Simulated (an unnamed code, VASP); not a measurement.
# Cross-check of Li2B4O7 (borate glass) between VASP and the unnamed code, part 2 of 3

Wanted: the spread between two codes on one cell, functional and k mesh. Of the first pair: The structure shown is the start of the unnamed-code relaxation below; VASP solves that cell, so the two are compared at the walk's first step.

VASP 6.6.1 and the unnamed code.

So far: The structure; the unnamed code: relaxation, PBEsol.

### 3. VASP: single point, PBEsol, start cell, pair 1

Level of this step: PBEsol; plane waves and PAW (B, Li_sv, O) (VASP).

The same cell, functional, mesh and smearing now go to VASP, with its own data sets.

Lines of VASP's logs that name or quote its potential files are left out.

Contents of INCAR:

```
SYSTEM = Li2B4O7
PREC = Accurate
ENCUT = 650
EDIFF = 1E-06
NELM = 120
ISMEAR = -1
SIGMA = 0.05
LREAL = .FALSE.
ALGO = Normal
GGA = PS
NBANDS = 80
LORBIT = 11
LWAVE = .FALSE.
LCHARG = .FALSE.
ISIF = 2
LASPH = .TRUE.
GGA_COMPAT = .FALSE.
EFERMI = MIDGAP
KPAR = 4
```

Contents of POSCAR:

```
Li2B4O7
1.0
    6.5731000000      0.0000000000      0.0000000000
    0.0000000000      6.5731000000      0.0000000000
    0.0000000000      0.0000000000      6.5731000000
B Li O
8 4 14
Direct
    0.4264870457      0.1645489951      0.9501769333
    0.3741660708      0.7830089303      0.0262170057
    0.6777109735      0.7255030351      0.7268340661
    0.0209479545      0.0229059348      0.3342850405
    0.4563700537      0.5860250110      0.4031400709
    0.0220250719      0.5721820754      0.8588950419
    0.8062410430      0.2901019306      0.0825639348
    0.2200640489      0.2937829943      0.5985119654
    0.9204139599      0.5839480610      0.4924519633
    0.1266370510      0.9369279335      0.7492230454
    0.1362329799      0.5660400724      0.2194660054
    0.7696759520      0.7649880574      0.1232570629
    0.3253880209      0.4255620636      0.4490439823
    0.4359189728      0.6897990294      0.2192689903
    0.2020559553      0.6716780515      0.9389230348
    0.8862760341      0.7292899849      0.7669950252
    0.1229859579      0.1190960125      0.4948050387
    0.9953609408      0.8134409944      0.3266169692
    0.6043600432      0.6475670536      0.5433719250
    0.5469779860      0.7796899484      0.8830340326
    0.3591040757      0.2177560055      0.7561699959
    0.6040889382      0.2518569625      0.0287170437
    0.3264499247      0.0043790601      0.0504329768
    0.9044589311      0.4701760204      0.0250519542
    0.0655410689      0.4213179474      0.7016050265
    0.9121219820      0.1464759398      0.1976969771
```

Contents of KPOINTS:

```
Automatic mesh
0
Gamma
2 2 2
0 0 0
```

The projector-augmented-wave data sets are B, Li_sv and O (PBE family, release 64).

The run is started by

```
> mpirun -np 4 vasp_std
```

Numbers of over 12 decimals in the logs are rounded to 6 here.

The program printed:

```text
[banner, memory and clock lines left out]
running    4 mpi-ranks, on    1 nodes
 distrk:  each k-point on    1 cores,    4 groups
 distr:  one band on    1 cores,    1 groups

 POSCAR found type information on POSCAR B LiO
 POSCAR found :  3 types and      26 ions
|                                                                             |
|               ----> ADVICE to this user running VASP <----                  |
|                                                                             |
|     You have a (more or less) 'large supercell' and for larger cells it     |
|     might be more efficient to use real-space projection operators.         |
|     Therefore, try LREAL= Auto in the INCAR file.                           |
|     Mind: For very accurate calculation, you might also keep the            |
|     reciprocal projection scheme (i.e. LREAL=.FALSE.).                      |
|                                                                             |

|                                                                             |
|               ----> ADVICE to this user running VASP <----                  |
|                                                                             |
|     You enforced a specific xc type in the INCAR file but a different       |
|     [... a line on the potential file left out ...]
|     I HOPE YOU KNOW WHAT YOU ARE DOING!                                     |
|                                                                             |

 LDA part: xc-table for (Slater+PW92), standard interpolation
 POSCAR, INCAR and KPOINTS ok, starting setup
 FFT: planning ... GRIDC
 FFT: planning ... GRID_SOFT
 FFT: planning ... GRID
 WAVECAR not read
 entering main loop
       N       E                     dE             d eps       ncg     rms          rms(c)
DAV:   1     0.101353153165E+04    0.10135E+04   -0.68501E+04  1280   0.174E+03
DAV:   2    -0.112045069107E+03   -0.11256E+04   -0.10731E+04  1528   0.405E+02
DAV:   3    -0.206711035867E+03   -0.94666E+02   -0.94013E+02  1640   0.122E+02
DAV:   4    -0.212140518577E+03   -0.54295E+01   -0.53910E+01  2160   0.229E+01
DAV:   5    -0.212937626077E+03   -0.79711E+00   -0.79678E+00  1984   0.564E+00    0.253E+01
DAV:   6    -0.196616655462E+03    0.16321E+02   -0.59217E+01  1472   0.267E+01    0.906E+00
DAV:   7    -0.196162690703E+03    0.45396E+00   -0.28098E+00  1848   0.586E+00    0.562E+00
DAV:   8    -0.195918321414E+03    0.24437E+00   -0.96829E-01  1544   0.390E+00    0.128E+00
DAV:   9    -0.195896804970E+03    0.21516E-01   -0.12792E-01  1728   0.176E+00    0.480E-01
DAV:  10    -0.195910259851E+03   -0.13455E-01   -0.54458E-02  1432   0.931E-01    0.324E-01
DAV:  11    -0.195916691127E+03   -0.64313E-02   -0.11378E-02  1496   0.461E-01    0.873E-02
DAV:  12    -0.195918115103E+03   -0.14240E-02   -0.15535E-03  1616   0.192E-01    0.489E-02
DAV:  13    -0.195918472452E+03   -0.35735E-03   -0.66256E-04  1488   0.106E-01    0.287E-02
DAV:  14    -0.195918529919E+03   -0.57467E-04   -0.10510E-04  1528   0.423E-02    0.136E-02
DAV:  15    -0.195918543707E+03   -0.13788E-04   -0.34450E-05  1520   0.267E-02    0.586E-03
DAV:  16    -0.195918545832E+03   -0.21253E-05   -0.46874E-06  1560   0.102E-02    0.492E-03
DAV:  17    -0.195918546503E+03   -0.67042E-06   -0.20193E-06  1056   0.685E-03
   1 F= -.19591855E+03 E0= -.19591855E+03  d E =-.262755E-19
```

OUTCAR, selected parts (step 3):

```text
ion  position               nearest neighbor table
   1  0.426  0.165  0.950-  21 1.39  22 1.40  23 1.41
   2  0.374  0.783  0.026-  15 1.46  14 1.47  20 1.48  23 1.50
   3  0.678  0.726  0.727-  20 1.39  19 1.40  16 1.40
   4  0.021  0.023  0.334-  18 1.39  17 1.40  26 1.41
   5  0.456  0.586  0.403-  14 1.39  13 1.39  19 1.40
   6  0.022  0.572  0.859-  15 1.45  25 1.46  16 1.49  24 1.50
   7  0.806  0.290  0.083-  26 1.40  22 1.40  24 1.40
   8  0.220  0.294  0.599-  21 1.47  17 1.48  25 1.48  13 1.48
   9  0.920  0.584  0.492-  18 1.93  25 1.99  16 2.05  19 2.15  11 2.29
  10  0.127  0.937  0.749-  17 2.06  16 2.09  15 2.20
  11  0.136  0.566  0.219-  18 2.00  15 2.02  24 2.09  14 2.13  13 2.16   9 2.29
  12  0.770  0.765  0.123-  18 2.02  20 2.16  24 2.23
  13  0.325  0.426  0.449-   5 1.39   8 1.48  11 2.16
  14  0.436  0.690  0.219-   5 1.39   2 1.47  11 2.13
  15  0.202  0.672  0.939-   6 1.45   2 1.46  11 2.02  10 2.20
  16  0.886  0.729  0.767-   3 1.40   6 1.49   9 2.05  10 2.09
  17  0.123  0.119  0.495-   4 1.40   8 1.48  10 2.06
  18  0.995  0.813  0.327-   4 1.39   9 1.93  11 2.00  12 2.02
  19  0.604  0.648  0.543-   3 1.40   5 1.40   9 2.15
  20  0.547  0.780  0.883-   3 1.39   2 1.48  12 2.16
  21  0.359  0.218  0.756-   1 1.39   8 1.47
  22  0.604  0.252  0.029-   7 1.40   1 1.40
  23  0.326  0.004  0.050-   1 1.41   2 1.50
  24  0.904  0.470  0.025-   7 1.40   6 1.50  11 2.09  12 2.23
  25  0.066  0.421  0.702-   6 1.46   8 1.48   9 1.99
  26  0.912  0.146  0.198-   7 1.40   4 1.41

  LATTYP: Found a simple cubic cell.
 ALAT       =     6.5731000000

 Subroutine GETGRP returns: Found  1 space group operations
 (whereof  1 operations were pure point group operations)

The static configuration has the point symmetry C_1 .

 Found      8 irreducible k-points:

   k-points           NKPTS =      8   k-points in BZ     NKDIM =      8   number of bands    NBANDS=     80

   dimension x,y,z NGX =    56 NGY =   56 NGZ =   56
   dimension x,y,z NGXF=   112 NGYF=  112 NGZF=  112

   ENCUT  =  650.0 eV  47.77 Ry    6.91 a.u.  13.66 13.66 13.66*2*pi/ulx,y,z

   NELECT =     120.0000    total number of electrons

 k-points in reciprocal lattice and weights: Automatic mesh
   0.00000000  0.00000000  0.00000000       0.125
   0.50000000  0.00000000  0.00000000       0.125
   0.00000000  0.50000000  0.00000000       0.125
   0.00000000  0.00000000  0.50000000       0.125
   0.50000000  0.50000000  0.00000000       0.125
   0.00000000  0.50000000  0.50000000       0.125
   0.50000000  0.00000000  0.50000000       0.125
   0.50000000  0.50000000  0.50000000       0.125

 average (electrostatic) potential at core
       1 -32.1116       2 -32.5181       3 -32.9678       4 -31.9597       5 -32.8806
       6 -32.4212       7 -32.8402       8 -32.0332       9 -62.4938      10 -62.5703
      11 -62.3089      12 -62.6369      13 -74.0853      14 -74.4730      15 -73.5583
      16 -74.7243      17 -73.7401      18 -72.8933      19 -75.2358      20 -74.2236
      21 -73.4194      22 -74.3265      23 -73.3895      24 -74.5180      25 -73.0265
      26 -74.4788

 E-fermi :   2.4889

 k-point     1 :       0.0000    0.0000    0.0000
  band No.  band energies     occupation
    ...
     56      -0.4791      2.00000
     57      -0.3796      2.00000
     58      -0.1832      2.00000
     59      -0.0708      2.00000
     60       0.2517      2.00000
     61       4.7141      0.00000
     62       5.2365      0.00000
     63       5.8820      0.00000
     64       6.1946      0.00000
     65       6.9169      0.00000
    ...

 k-point     2 :       0.5000    0.0000    0.0000
  band No.  band energies     occupation
    ...
     56      -0.5781      2.00000
     57      -0.3280      2.00000
     58      -0.1131      2.00000
     59      -0.0668      2.00000
     60       0.1921      2.00000
     61       5.1711      0.00000
     62       5.5675      0.00000
     63       6.0362      0.00000
     64       6.2145      0.00000
     65       6.3760      0.00000
    ...

 k-point     3 :       0.0000    0.5000    0.0000
  band No.  band energies     occupation
    ...
     56      -0.6391      2.00000
     57      -0.4784      2.00000
     58      -0.2134      2.00000
     59       0.0301      2.00000
     60       0.1498      2.00000
     61       4.9825      0.00000
     62       5.4825      0.00000
     63       5.8845      0.00000
     64       6.2744      0.00000
     65       6.6741      0.00000
    ...

  Total      -12.4157173    -17.5222648    -13.9501793     -5.2927008      1.3239214     -6.6157717
  in kB      -70.0441194    -98.8530566    -78.7008920    -29.8591342      7.4689932    -37.3233291
  external PRESSURE =     -82.5326893 kB  Pullay stress =       0.0000000 kB

  energy-cutoff  :      650.00
  volume of cell :      284.00
      direct lattice vectors                 reciprocal lattice vectors
     6.573100000  0.000000000  0.000000000     0.152135218  0.000000000  0.000000000
     0.000000000  6.573100000  0.000000000     0.000000000  0.152135218  0.000000000
     0.000000000  0.000000000  6.573100000     0.000000000  0.000000000  0.152135218

 POSITION                                       TOTAL-FORCE (eV/Angst)
 -----------------------------------------------------------------------------------
      2.80334      1.08160      6.24561        -0.048518     -0.642774     -1.349480
      2.45943      5.14680      0.17233        -0.603247      0.597475     -0.952738
      4.45466      4.76880      4.77755        -1.955769     -0.652381      1.467803
      0.13769      0.15056      2.19729         0.006672     -0.305409      0.607167
      2.99977      3.85200      2.64988        -1.363502     -0.415916      0.318023
      0.14477      3.76101      5.64560         1.359744     -1.542459     -0.720072
      5.29950      1.90687      0.54270        -0.320144     -0.987515     -0.327846
      1.44650      1.93106      3.93408         0.028881      0.832837      1.403234
      6.04997      3.83835      3.23694        -0.080474      0.336735      0.653598
      0.83240      6.15852      4.92472         0.184928      0.165182      0.037275
      0.89547      3.72064      1.44257         0.492100      0.232887     -0.495294
      5.05916      5.02834      0.81018        -0.066256      0.159785     -0.067479
      2.13881      2.79726      2.95161         0.463335      1.305532     -1.585614
      2.86534      4.53412      1.44128         0.923571     -0.620217      1.408093
      1.32813      4.41501      6.17164        -0.542736      0.239543      0.194995
      5.82558      4.79370      5.04154        -0.546009      0.835005     -0.622170
      0.80840      0.78283      3.25240        -0.105971     -0.792669      0.120765
      6.54261      5.34683      2.14689        -0.137464      0.606724     -0.174524
      3.97252      4.25652      3.57164         1.085011      0.256078     -0.223372
      3.59534      5.12498      5.80427         1.898431     -0.292688     -0.689031
      2.36043      1.43133      4.97038         0.585956     -0.482147      1.077627
      3.97074      1.65548      0.18876         0.751263      0.332855      0.125035
      2.14579      0.02878      0.33150         0.115116      0.049293     -0.167114
      5.94510      3.09051      0.16467        -0.481154     -0.110108      1.557089
      0.43081      2.76937      4.61172        -0.970574      0.219634     -0.866013
      5.99547      0.96280      1.29948        -0.673190      0.674714     -0.729959
 -----------------------------------------------------------------------------------
    total drift:                               -0.001356     -0.001372      0.000978

  FREE ENERGIE OF THE ION-ELECTRON SYSTEM (eV)
  ---------------------------------------------------
  free  energy   TOTEN  =      -195.9185465029 eV

  energy  without entropy=     -195.9185465029  energy(sigma->0) =     -195.91854650

 total charge
# of ion       s       p       d       tot
------------------------------------------
    1        0.681   1.322   0.000   2.004
    2        0.627   1.269   0.000   1.896
    3        0.689   1.357   0.000   2.046
    4        0.684   1.332   0.000   2.016
    5        0.678   1.343   0.000   2.021
    6        0.637   1.291   0.000   1.928
    7        0.676   1.324   0.000   2.000
    8        0.628   1.267   0.000   1.895
    9        2.021   0.062   0.000   2.083
   10        2.007   0.038   0.000   2.045
   11        2.018   0.060   0.000   2.078
   12        2.010   0.041   0.000   2.051
   13        1.532   3.654   0.000   5.186
   14        1.526   3.683   0.000   5.209
   15        1.524   3.689   0.000   5.213
   16        1.538   3.680   0.000   5.218
   17        1.528   3.671   0.000   5.198
   18        1.534   3.583   0.000   5.117
   19        1.527   3.696   0.000   5.223
   20        1.531   3.678   0.000   5.209
   21        1.529   3.664   0.000   5.193
   22        1.524   3.688   0.000   5.211
   23        1.537   3.638   0.000   5.175
   24        1.531   3.671   0.000   5.202
   25        1.529   3.662   0.000   5.190
   26        1.528   3.686   0.000   5.214
--------------------------------------------------
tot         34.775  62.048   0.000  96.823

[... 3 further parts left out ...]
```

The run ends at a pressure of -8.25 GPa, with forces up to 2.5 eV/Å.

### 4. Side by side

Known differences besides the potentials themselves: the cutoff is 420 eV in the unnamed code and 650 eV in VASP; the unnamed code makes its cores anew for this functional, VASP keeps those of its PBE data sets. Total energies have different zeros and are not compared.

Forces on 9 of the 26 atoms, those with the largest forces and the largest differences (eV/Å; atoms numbered as in POSCAR):

```tsv
atom	unnamed code x, y, z	VASP x, y, z
B1	-0.071, -0.698, -1.361	-0.049, -0.643, -1.349
B3	-1.941, -0.677, 1.498	-1.956, -0.652, 1.468
B6	1.356, -1.556, -0.745	1.360, -1.542, -0.720
B8	0.017, 0.861, 1.433	0.029, 0.833, 1.403
O13	0.487, 1.322, -1.600	0.463, 1.306, -1.586
O14	0.930, -0.629, 1.431	0.924, -0.620, 1.408
O18	-0.132, 0.686, -0.170	-0.137, 0.607, -0.175
O20	1.916, -0.299, -0.710	1.898, -0.293, -0.689
O24	-0.496, -0.141, 1.565	-0.481, -0.110, 1.557
```

The forces differ by 19 meV/Å r.m.s., which is 2.4 % of the r.m.s. force of 0.776 eV/Å (both taken over all components).

### 5. The unnamed code: relaxation, PBEsol

This run makes the geometry at which the two programs are then compared. The cell compared in this pair holds 274.56 Å³, against 284.00 Å³ for the pair before.

The structure compared here is the end of the unnamed-code relaxation.

This is the run of step 2 again, met here at its other cell.

[end of part 2 of 3]

[Lines on the potential files, build, host, timing and source positions are cut from VASP's logs without a mark.]

[Logs are printed without paths, hosts, clocks, repeated set-up lines and the standing remarks that a program may print on its own settings, such as how far it seeks lower states.]

[Hosts, paths, dates, database ids (printed as entryN), source tags and the programs' standing remarks are cut or masked in the printed files.]

[VASP runs that did not converge can be left out without a line of their own.]
